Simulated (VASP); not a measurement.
A 71-atom supercell of GaN (wurtzite) holds N vacancy in charge state +0. Its atoms are relaxed twice with PBE, with the total moment held at 1 and at 3 μB, and each energy is then computed with HSE06 at those fixed positions. Calculation: HSE06 screened hybrid, VASP's PBE PAW potentials (set 64) (plane waves; VASP 6.6.1). Numerical set-up: PREC = Normal, LREAL = Auto, ISYM = 0, EDIFF = 1E-5, 400 eV cut-off, 1×1×1 Γ-centred mesh, Gaussian smearing of 0.050 eV, potentials Ga N.

The supercell is sampled at Γ alone, which is coarse: total energies, pressure and levels can be off, energies of defects by several tenths of an eV.

Question: Which spin state lies lower, and by how much?

Answer: The state with 1 μB lies lower, by 3.31 eV.

The cell is a supercell with a defect, built from GaN (wurtzite). The cell's shape comes from a PBE relaxation.
